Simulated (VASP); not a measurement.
OSZICAR of a VASP run on CdI2 (1T layered):

### OSZICAR
```
       N       E                     dE             d eps       ncg     rms          rms(c)
DAV:   1     0.140318090552E+03    0.14032E+03   -0.10222E+04   586   0.107E+03
DAV:   2     0.396361392297E-01   -0.14028E+03   -0.13720E+03   729   0.258E+02
DAV:   3    -0.736521609067E+01   -0.74049E+01   -0.73938E+01   656   0.612E+01
DAV:   4    -0.747686556515E+01   -0.11165E+00   -0.11164E+00   892   0.687E+00
DAV:   5    -0.747761760980E+01   -0.75204E-03   -0.75198E-03   733   0.454E-01    0.782E+00
DAV:   6    -0.720049188935E+01    0.27713E+00   -0.63943E-01   606   0.931E+00    0.617E+00
DAV:   7    -0.717270951907E+01    0.27782E-01   -0.22965E-01   666   0.334E+00    0.185E+00
DAV:   8    -0.716948113100E+01    0.32284E-02   -0.37050E-02   609   0.233E+00    0.452E-01
DAV:   9    -0.716922737029E+01    0.25376E-03   -0.25528E-03   684   0.586E-01    0.151E-01
DAV:  10    -0.716920834584E+01    0.19024E-04   -0.21848E-04   688   0.116E-01    0.381E-02
DAV:  11    -0.716920932173E+01   -0.97589E-06   -0.11571E-05   662   0.309E-02    0.138E-02
DAV:  12    -0.716920946913E+01   -0.14740E-06   -0.10822E-06   815   0.108E-02    0.741E-03
DAV:  13    -0.716920942210E+01    0.47032E-07   -0.30055E-07   666   0.429E-03    0.220E-03
DAV:  14    -0.716920941602E+01    0.60777E-08   -0.20608E-08   572   0.162E-03
   1 F= -.71692094E+01 E0= -.71692094E+01  d E =-.716921E+01
       N       E                     dE             d eps       ncg     rms          rms(c)
DAV:   1    -0.716922510296E+01   -0.15681E-04   -0.82076E-04   580   0.128E-01    0.142E-02
DAV:   2    -0.716922791059E+01   -0.28076E-05   -0.31256E-05   674   0.290E-02    0.548E-03
DAV:   3    -0.716922786017E+01    0.50427E-07   -0.32009E-07   716   0.372E-03    0.368E-03
DAV:   4    -0.716922784280E+01    0.17372E-07   -0.94479E-08   704   0.172E-03    0.996E-04
DAV:   5    -0.716922784319E+01   -0.39245E-09   -0.10465E-08   397   0.555E-04
   2 F= -.71692278E+01 E0= -.71692278E+01  d E =-.184272E-04
       N       E                     dE             d eps       ncg     rms          rms(c)
DAV:   1    -0.716923078869E+01   -0.29459E-05   -0.47219E-03   580   0.307E-01    0.345E-02
DAV:   2    -0.716924694310E+01   -0.16154E-04   -0.18010E-04   679   0.697E-02    0.132E-02
DAV:   3    -0.716924665940E+01    0.28370E-06   -0.18531E-06   705   0.893E-03    0.875E-03
DAV:   4    -0.716924656378E+01    0.95620E-07   -0.52890E-07   704   0.409E-03    0.241E-03
DAV:   5    -0.716924656597E+01   -0.21951E-08   -0.60711E-08   599   0.130E-03
   3 F= -.71692466E+01 E0= -.71692466E+01  d E =-.187228E-04
```

Which electronic solver shows in the log?

It is blocked Davidson (ALGO = Normal, or the opening steps of other solvers). The INCAR had ALGO = Normal.

Can the final energy be trusted as converged?

Self-consistency was reached. It stopped with EDIFF = 1E-8, NELM = 100, NSW = 30 and EDIFFG = -0.001 after 3 ionic steps (LDA (Ceperley-Alder, Perdew-Zunger), plane waves, VASP's LDA PAW potentials (set 64)).

The compound is CdI2 in the 1T layered structure. This run relaxes the ions in a fixed cell. Symmetry was kept, so distortions that lower it aren't found. The start is the result of an earlier pass.
